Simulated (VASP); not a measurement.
# TlCuS2 (P-4m2) in VASP: a series of runs

One crystal, TlCuS2, is run at these levels: PBEsol; tasks: single point, relaxation of cell and atoms.

All numbers are computed with VASP 6.6.1; they aren't measurements. Logs are shortened: lines on timing, memory, paths and dates and some standing lists are left out, and cuts for length are marked.

### Step 1. Starting point

Symmetry: P-4m2, No. 115, tetragonal system. Conventional cell: a = 3.961 Å, b = 3.961 Å, c = 5.559 Å, α = 90.00°, β = 90.00°, γ = 90.00°. Cu (site symmetry -4m2) has 4 S at 2.28 Å as nearest neighbours. S (site symmetry 2mm) has 2 Cu at 2.28 Å and 2 Tl at 2.58 Å as nearest neighbours. Tl (site symmetry -4m2) has 4 S at 2.58 Å as nearest neighbours.

The cell was built by a generator and needn't be a form met in nature.

### Step 2. Single point, PBEsol

File INCAR:

```
PREC = Accurate
ENCUT = 520
EDIFF = 1E-6
ISMEAR = -1
SIGMA = 0.02
LREAL = False
LASPH = True
NELM = 100
ALGO = Fast
ISIF = 2
LWAVE = False
LCHARG = False
GGA = PS
NBANDS = 26
```

File KPOINTS:

```
Automatic mesh
0
Gamma
  6 6 4
```

File POSCAR:

```
TlCuS2
1.0
    3.9605702188      0.0000000000      0.0000000000
    0.0000000000      3.9605702188      0.0000000000
    0.0000000000      0.0000000000      5.5587853749
Cu S Tl
1 2 1
Direct
    0.0000000000      0.0000000000      0.0000000000
    0.0000000000      0.5000000000      0.2028569281
    0.5000000000      0.0000000000      0.7971430719
    0.5000000000      0.5000000000      0.5000000000
```

Potentials or basis: VASP PAW PBE potentials, release 64 (Cu, S, Tl_d).

Launch:

```
$ cat potpaw_PBE.64/Cu/POTCAR potpaw_PBE.64/S/POTCAR potpaw_PBE.64/Tl_d/POTCAR > POTCAR
$ mpirun -np 1 vasp_std > vasp.out
```

OUTCAR:

```text
PREC = Accurate
   ENCUT = 520
   EDIFF = 1E-6
   ISMEAR = -1
   LREAL = False
   LASPH = True
   NELM = 100
   ISIF = 2
   GGA = PS

 ion  position               nearest neighbor table
   1  0.000  0.000  0.000-   2 2.28   3 2.28   2 2.28   3 2.28
   2  0.000  0.500  0.203-   1 2.28   1 2.28   4 2.58   4 2.58
   3  0.500  0.000  0.797-   1 2.28   1 2.28   4 2.58   4 2.58
   4  0.500  0.500  0.500-   2 2.58   3 2.58   3 2.58   2 2.58

  LATTYP: Found a simple tetragonal cell.
 ALAT       =     3.9605702188
 C/A-ratio  =     1.4035315795

  Lattice vectors:

 A1 = (   3.9605702188,   0.0000000000,   0.0000000000)
 A2 = (   0.0000000000,   3.9605702188,   0.0000000000)
 A3 = (   0.0000000000,   0.0000000000,   5.5587853749)

Analysis of symmetry for initial positions (statically):
=====================================================================
 Subroutine PRICEL returns:
 Original cell was already a primitive cell.

 Routine SETGRP: Setting up the symmetry group for a
 simple tetragonal supercell.

 Subroutine GETGRP returns: Found  8 space group operations
 (whereof  8 operations were pure point group operations)
 out of a pool of 16 trial point group operations.

The static configuration has the point symmetry D_2d.

Analysis of symmetry for dynamics (positions and initial velocities):
=====================================================================
 Subroutine PRICEL returns:
 Original cell was already a primitive cell.

 Routine SETGRP: Setting up the symmetry group for a
 simple tetragonal supercell.

 Subroutine GETGRP returns: Found  8 space group operations
 (whereof  8 operations were pure point group operations)
 out of a pool of 16 trial point group operations.

The dynamic configuration has the point symmetry D_2d.

 Subroutine INISYM returns: Found  8 space group operations
 (whereof  8 operations are pure point group operations),
 and found     1 'primitive' translations

----------------------------------------------------------------------------------------

                                     Primitive cell

  volume of cell :      87.1958

  direct lattice vectors                    reciprocal lattice vectors
     3.960570219  0.000000000  0.000000000     0.252488895  0.000000000  0.000000000
     0.000000000  3.960570219  0.000000000     0.000000000  0.252488895  0.000000000
     0.000000000  0.000000000  5.558785375     0.000000000  0.000000000  0.179895415

  length of vectors
     3.960570219  3.960570219  5.558785375     0.252488895  0.252488895  0.179895415

  position of ions in fractional coordinates (direct lattice)
     0.000000000  0.000000000  0.000000000
     0.000000000  0.500000000  0.202856928
     0.500000000  0.000000000  0.797143072
     0.500000000  0.500000000  0.500000000

  ion indices of the primitive-cell ions
   primitive index   ion index
                 1           1
                 2           2
                 3           3
                 4           4

----------------------------------------------------------------------------------------

 KPOINTS: Automatic mesh

Automatic generation of k-mesh.
 Grid dimensions read from file:
 generate k-points for:    6    6    4

 Generating k-lattice:

  Cartesian coordinates                     Fractional coordinates (reciprocal lattice)
     0.042081483  0.000000000  0.000000000     0.166666667  0.000000000  0.000000000
     0.000000000  0.042081483  0.000000000     0.000000000  0.166666667  0.000000000
     0.000000000  0.000000000  0.044973854     0.000000000  0.000000000  0.250000000

  Length of vectors
     0.042081483  0.042081483  0.044973854

  Shift w.r.t. Gamma in fractional coordinates (k-lattice)
     0.000000000  0.000000000  0.000000000

 Subroutine IBZKPT returns following result:
 ===========================================

 Found     30 irreducible k-points:

 Following reciprocal coordinates:
            Coordinates               Weight
  0.000000  0.000000  0.000000      1.000000
  0.166667  0.000000  0.000000      4.000000
  0.333333  0.000000  0.000000      4.000000
  0.500000  0.000000  0.000000      2.000000
  0.166667  0.166667  0.000000      4.000000
  0.333333  0.166667  0.000000      8.000000
[... 16 lines left out ...]
  0.333333  0.000000  0.500000      4.000000
  0.500000  0.000000  0.500000      2.000000
 [... further k-points ...]
   k-points           NKPTS =     30   k-points in BZ     NKDIM =     30   number of bands    NBANDS=     26
   number of dos      NEDOS =    301   number of ions     NIONS =      4
   total plane-waves  NPLWV =  37800
   dimension x,y,z NGX =    30 NGY =   30 NGZ =   42
   dimension x,y,z NGXF=    60 NGYF=   60 NGZF=   84
   ions per type =               1   2   1
   NGX,Y,Z   is equivalent  to a cutoff of  12.59, 12.59, 12.56 a.u.
   NGXF,Y,Z  is equivalent  to a cutoff of  25.19, 25.19, 25.12 a.u.
 SYSTEM =  unknown system
   PREC   = accura    normal or accurate (medium, high low for compatibility)
   ISTART =      0    job   : 0-new  1-cont  2-samecut
   ICHARG =      2    charge: 1-file 2-atom 10-const
   ISPIN  =      1    spin polarized calculation?
   LNONCOLLINEAR =      F non collinear calculations
   LSORBIT =      F    spin-orbit coupling
   LASPH  =      T    aspherical Exc in radial PAW
   ENCUT  =  520.0 eV  38.22 Ry    6.18 a.u.   7.36  7.36 10.34*2*pi/ulx,y,z
   NELM   =    100;   NELMIN=  2; NELMDL= -5     # of ELM steps
   EDIFF  = 0.1E-05   stopping-criterion for ELM
   LREAL  =      F    real-space projection
   EDIFFG = 0.1E-04   stopping-criterion for IOM
   NSW    =      0    number of steps for IOM
   IBRION =     -1    ionic relax: 0-MD 1-quasi-New 2-CG
   NFREE  =      0    steps in history (QN), initial steepest desc. (CG)
   ISIF   =      2    stress and relaxation
   ISYM   =      2    0-nonsym 1-usesym 2-fastsym
   POTIM  = 0.5000    time-step for ionic-motion
   TEBEG  =    0.0;   TEEND  =   0.0 temperature during run
   PSTRESS=    0.0 pullay stress
   NELECT =      36.0000    total number of electrons
   NUPDOWN=      -1.0000    fix difference up-down
   EMIN   =  10.00;   EMAX   =-10.00  energy-range for DOS
   EFERMI =   0.00;   METHOD = LEGACY
   ISMEAR =    -1;   SIGMA  =   0.02  broadening in eV -4-tet -1-fermi 0-gaus
   EFERMI_NEDOS =   21; number of points for ismear=-14 and -15
   IALGO  =     68    algorithm
   IMIX   =      4    mixing-type and parameters
     AMIX     =   0.40;   BMIX     =  1.00
     AMIX_MAG =   1.60;   BMIX_MAG =  1.00
  volume/ion in A,a.u.               =      21.80       147.11
  Fermi-wavevector in a.u.,A,eV,Ry     =   1.219019  2.303612 20.218364  1.486008
  Thomas-Fermi vector in A             =   2.354286
   LORBIT       =      0    0 simple, 1 ext, 2 COOP (PROOUT), +10 PAW based schemes
   GGA     = PS    functional components
   LHFCALC =     F    Hartree Fock is set to
   AEXX    =    0.0000 exact exchange contribution
   IVDW    =     0    specifies the selected vdW correction
   LEPSILON=     F    determine dielectric tensor
   LRPA    =     F    only Hartree local field effects (RPA)
 non-spin polarized calculation
 RMM-DIIS sequential band-by-band and
  energy-cutoff  :      520.00
  volume of cell :       87.20
 maximum number of plane-waves:      2389
 NGX is ok and might be reduce to    30
   NGX = 15   NGY = 15   NGZ = 21

 number of electron      36.0000044 magnetization

 Free energy of the ion-electron system (eV)
  ---------------------------------------------------
  ext. energy  EPLUGINS =         0.00000000
  ---------------------------------------------------
  free energy    TOTEN  =       -16.66250353 eV

  energy without entropy =      -16.66184140  energy(sigma->0) =      -16.66217246

 E-fermi :   4.8905     XC(G=0):  -9.8793

 val. band max:        4.8462309711   @ k =   0.1667   0.0000   0.0000
 cond. band min:       4.9132607032   @ k =   0.0000   0.0000   0.0000
 fundamental gap:      0.0670297321
 Fermi energy:         4.8904906530

 k-point     1 :       0.0000    0.0000    0.0000
  band No.  band energies     occupation
      1      -9.2730      2.00000
      2      -8.3900      2.00000
      3      -6.7382      2.00000
      4      -6.7382      2.00000
      5      -6.6238      2.00000
      6      -6.4792      2.00000
[... 18 lines left out ...]
     25      13.3418      0.00000
     26      15.3954      0.00000

 k-point     2 :       0.1667    0.0000    0.0000
  band No.  band energies     occupation
      1      -9.1661      2.00000
      2      -8.4092      2.00000
      3      -6.7413      2.00000
      4      -6.7345      2.00000
      5      -6.5788      2.00000
      6      -6.4966      2.00000
[... 18 lines left out ...]
     25      13.1665      0.00000
     26      14.0912      0.00000

 k-point     3 :       0.3333    0.0000    0.0000
  band No.  band energies     occupation
      1      -8.9114      2.00000
      2      -8.4836      2.00000
      3      -6.7270      2.00000
      4      -6.7134      2.00000
      5      -6.5312      2.00000
      6      -6.4405      2.00000
[... 18 lines left out ...]
     25      12.7384      0.00000
     26      12.9823      0.00000

 k-point     4 :       0.5000    0.0000    0.0000
  band No.  band energies     occupation
      1      -8.6926      2.00000
      2      -8.6085      2.00000
      3      -6.7231      2.00000
      4      -6.6899      2.00000
      5      -6.5483      2.00000
      6      -6.2813      2.00000
[... 18 lines left out ...]
     25      12.0942      0.00000
     26      12.1534      0.00000

 k-point     5 :       0.1667    0.1667    0.0000
  band No.  band energies     occupation
      1      -9.0675      2.00000
      2      -8.4207      2.00000
      3      -6.7373      2.00000
      4      -6.7137      2.00000
      5      -6.5458      2.00000
      6      -6.5112      2.00000
[... 18 lines left out ...]
     25      12.6551      0.00000
     26      12.7835      0.00000

 k-point     6 :       0.3333    0.1667    0.0000
  band No.  band energies     occupation
      1      -8.8373      2.00000
      2      -8.4748      2.00000
      3      -6.7094      2.00000
      4      -6.6710      2.00000
      5      -6.5572      2.00000
      6      -6.4031      2.00000
[... 427 lines left out ...]
 k-point    21 :       0.0000    0.0000    0.5000
  band No.  band energies     occupation
      1      -8.9919      2.00000
      2      -8.5816      2.00000
      3      -6.7443      2.00000
      4      -6.7443      2.00000
      5      -6.6164      2.00000
      6      -6.5387      2.00000
[... 18 lines left out ...]
     25      11.5425      0.00000
     26      13.2578      0.00000

 k-point    22 :       0.1667    0.0000    0.5000
  band No.  band energies     occupation
      1      -8.9335      2.00000
      2      -8.5630      2.00000
      3      -6.7404      2.00000
      4      -6.7116      2.00000
      5      -6.5766      2.00000
      6      -6.4963      2.00000
[... 18 lines left out ...]
     25      11.8154      0.00000
     26      12.7623      0.00000

 k-point    23 :       0.3333    0.0000    0.5000
  band No.  band energies     occupation
      1      -8.8038      2.00000
      2      -8.5511      2.00000
      3      -6.7326      2.00000
      4      -6.6639      2.00000
      5      -6.5308      2.00000
      6      -6.4126      2.00000
[... 18 lines left out ...]
     25      11.8913      0.00000
     26      12.5923      0.00000

 k-point    24 :       0.5000    0.0000    0.5000
  band No.  band energies     occupation
      1      -8.7230      2.00000
      2      -8.5665      2.00000
      3      -6.7286      2.00000
      4      -6.6502      2.00000
      5      -6.5480      2.00000
      6      -6.3017      2.00000
[... 18 lines left out ...]
     25      12.6300      0.00000
     26      12.6755      0.00000

 [... further k-points ...]

------------------------ aborting loop because EDIFF is reached ----------------------------------------

  FORCE on cell =-STRESS in cart. coord.  units (eV):
  Direction    XX          YY          ZZ          XY          YZ          ZX
  --------------------------------------------------------------------------------------
  -------------------------------------------------------------------------------------
  Total        0.0410737      0.0410737      0.0151929      0.0000000      0.0000000      0.0000000
  in kB        0.7547088      0.7547088      0.2791625      0.0000000      0.0000000      0.0000000
  external PRESSURE =       0.5961933 kB  Pullay stress =       0.0000000 kB

 VOLUME and BASIS-vectors are now :
 -----------------------------------------------------------------------------
  energy-cutoff  :      520.00
  volume of cell :       87.20
      direct lattice vectors                 reciprocal lattice vectors
     3.960570219  0.000000000  0.000000000     0.252488895  0.000000000  0.000000000
     0.000000000  3.960570219  0.000000000     0.000000000  0.252488895  0.000000000
     0.000000000  0.000000000  5.558785375     0.000000000  0.000000000  0.179895415

 POSITION                                       TOTAL-FORCE (eV/Angst)
 -----------------------------------------------------------------------------------
      0.00000      0.00000      0.00000         0.000000      0.000000      0.000000
      0.00000      1.98029      1.12764        -0.000000      0.000000      0.035102
      1.98029      0.00000      4.43115         0.000000      0.000000     -0.035102
      1.98029      1.98029      2.77939         0.000000      0.000000      0.000000
 -----------------------------------------------------------------------------------
    total drift:                                0.000000      0.000000      0.000000

  FREE ENERGIE OF THE ION-ELECTRON SYSTEM (eV)
  ---------------------------------------------------
  free  energy   TOTEN  =       -16.6625035290 eV

  energy  without entropy=      -16.6618414000  energy(sigma->0) =      -16.66217246
```

It took 54 s on 1 thread of Intel Xeon 6975P-C (Granite Rapids), shared host; peak memory 0.23 GiB.

What came out:

| Property | Result |
| --- | --- |
| Free energy | -16.6625 eV |
| Pressure | 0.1 GPa |
| Largest force | 0.035 eV/Å |
| Band gap on the k mesh | none (metal or under the smearing width) |

Forces on the atoms (eV/Å):
```
Cu   0.000  0.000  0.000
S    0.000  0.000  0.035
S    0.000  0.000 -0.035
Tl   0.000  0.000  0.000
```

Levels at points of the mesh, in eV from the Fermi level:
```tsv
k point	band 15	band 16	band 17	band 18	band 19	band 20	band 21	band 22
(0.00, 0.00, 0.00)	-2.29	-0.63	0.02	0.05	0.05	2.63	3.42	4.95
(0.50, 0.00, 0.00)	-1.96	-1.29	-1.26	-0.62	1.40	4.12	4.16	4.47
(0.50, 0.50, 0.00)	-2.19	-2.17	-2.17	-1.35	0.84	2.23	2.23	4.69
(0.00, 0.00, 0.50)	-1.80	-1.71	-0.55	-0.55	1.59	2.70	3.77	4.16
(0.50, 0.00, 0.50)	-1.54	-1.34	-0.60	-0.33	-0.18	2.59	5.18	5.43
(0.50, 0.50, 0.50)	-2.18	-2.16	-1.66	-1.56	1.90	4.19	4.19	6.48
```

Caveat: the PAW data sets were made with another functional, which shifts forces and pressure a little; the run has no spin polarisation. With open d or f shells a metallic result of PBEsol can be an artefact of self-interaction; +U or a hybrid may open a gap.

### Step 3. Relaxation of cell and atoms, PBEsol

This run uses another cell than the first one, of 23.09 Å³/atom, 1.059 times its volume.

File INCAR:

```
ALGO     = Fast           # electronic algorithm
EDIFF    = 1E-6           # SCF threshold, eV
EDIFFG   = -0.005         # ionic threshold
ENCUT    = 600            # plane-wave cutoff, eV
GGA      = PS             # functional
IBRION   = 2              # ionic algorithm
ISIF     = 3              # what is computed and relaxed
ISMEAR   = -1             # smearing method
LASPH    = T              # aspherical terms in the spheres
LCHARG   = F              # write CHGCAR
LREAL    = F              # projectors in reciprocal space
LWAVE    = F              # write WAVECAR
NELM     = 100            # most SCF steps
NSW      = 80             # ionic steps
PREC     = Accurate       # precision mode
SIGMA    = 0.02           # smearing width, eV
```

File KPOINTS:

```
k-points
0
Gamma
  6 6 4
```

File POSCAR:

```
TlCuS2
1.0
    4.0378502265      0.0000000000      0.0000000000
    0.0000000000      4.0378502265      0.0000000000
    0.0000000000      0.0000000000      5.6641667898
Cu S Tl
1 2 1
Direct
    0.0000000000      0.0000000000      0.0000000000
    0.0000000000      0.5000000000      0.2038422185
    0.5000000000      0.0000000000      0.7961577815
    0.5000000000      0.5000000000      0.5000000000
```

Potentials or basis: VASP PAW PBE potentials, release 64 (Cu, S, Tl_d).

Launch:

```
$ cat potpaw_PBE.64/Cu/POTCAR potpaw_PBE.64/S/POTCAR potpaw_PBE.64/Tl_d/POTCAR > POTCAR
$ mpirun -np 1 vasp_std > vasp.out
```

It took 3.8 min on 1 thread of Intel Xeon 6975P-C (Granite Rapids), shared host; peak memory 0.29 GiB.

Results (log left out):

* Free energy: -16.6639 eV
* Relaxed volume: 21.83 Å³/atom
* Relaxed cell: a = 3.962 Å, b = 3.962 Å, c = 5.562 Å, α = 90.00°, β = 90.00°, γ = 90.00°
* Space group after relaxing (to 0.05 Å): P-4m2 (No. 115)
* Energy gained by relaxing: 13.3 meV/atom
* Ionic steps: 16
* Pressure after relaxing: 0.0 GPa
* Largest force after relaxing: 0.004 eV/Å
* Band gap on the k mesh: none (metal or under the smearing width)

Forces in eV/Å, atoms in the order of the input:
```
Cu   0.000  0.000  0.000
S    0.000  0.000  0.004
S    0.000  0.000 -0.004
Tl   0.000  0.000  0.000
```

Step by step:
| step | energy change (eV) | largest force (eV/Å) | pressure (GPa) | volume (Å³) |
| --- | --- | --- | --- | --- |
| 1 | 0.0000 | 0.0026 | -3.28 | 92.35 |
| 2 | -0.0499 | 0.0171 | 0.94 | 86.17 |
| 3 | -0.0534 | 0.0142 | 0.11 | 87.37 |
| 4 | -0.0533 | 0.0125 | -0.04 | 87.51 |
| 5 | -0.0533 | 0.0055 | -0.10 | 87.51 |
| 6 | -0.0533 | 0.0012 | -0.09 | 87.51 |
| 7 | -0.0533 | 0.0004 | -0.10 | 87.49 |
| 8 | -0.0534 | 0.0026 | -0.06 | 87.43 |
| 9 | -0.0534 | 0.0121 | 0.06 | 87.30 |
| 10 | -0.0534 | 0.0064 | 0.03 | 87.38 |
| 11 | -0.0534 | 0.0042 | -0.03 | 87.40 |
| 12 | -0.0534 | 0.0058 | -0.07 | 87.40 |
| 13 | -0.0534 | 0.0066 | 0.01 | 87.39 |
| 14 | -0.0534 | 0.0037 | -0.13 | 87.39 |
| 15 | -0.0534 | 0.0037 | -0.04 | 87.35 |
| 16 | -0.0534 | 0.0040 | 0.01 | 87.33 |

Final structure:
```cif
data_structure
_symmetry_space_group_name_H-M 'P 1'
_symmetry_Int_Tables_number 1
_cell_length_a 3.9624
_cell_length_b 3.9624
_cell_length_c 5.5621
_cell_angle_alpha 90.000
_cell_angle_beta 90.000
_cell_angle_gamma 90.000
_cell_volume 87.33
loop_
_atom_site_label
_atom_site_type_symbol
_atom_site_fract_x
_atom_site_fract_y
_atom_site_fract_z
_atom_site_occupancy
Cu1 Cu 0.00000 0.00000 0.00000 1
S1 S 0.00000 0.50000 0.20347 1
S2 S 0.50000 0.00000 0.79653 1
Tl1 Tl 0.50000 0.50000 0.50000 1
```

Levels at points of the mesh, in eV from the Fermi level:
```tsv
k point	band 14	band 15	band 16	band 17	band 18	band 19	band 20	band 21	band 22
(0.00, 0.00, 0.00)	-2.31	-2.27	-0.63	0.02	0.05	0.05	2.62	3.42	4.95
(0.50, 0.00, 0.00)	-2.18	-1.95	-1.29	-1.26	-0.61	1.40	4.14	4.17	4.47
(0.50, 0.50, 0.00)	-2.63	-2.17	-2.15	-2.15	-1.34	0.85	2.23	2.23	4.69
(0.00, 0.00, 0.50)	-2.28	-1.79	-1.70	-0.55	-0.55	1.59	2.70	3.77	4.16
(0.50, 0.00, 0.50)	-2.21	-1.53	-1.35	-0.59	-0.33	-0.17	2.59	5.18	5.43
(0.50, 0.50, 0.50)	-2.17	-2.17	-2.15	-1.65	-1.55	1.91	4.19	4.19	6.48
```

Caveat: the PAW data sets were made with another functional, which shifts forces and pressure a little; the run has no spin polarisation. Spin-orbit coupling is left out, which matters for the levels of Tl.
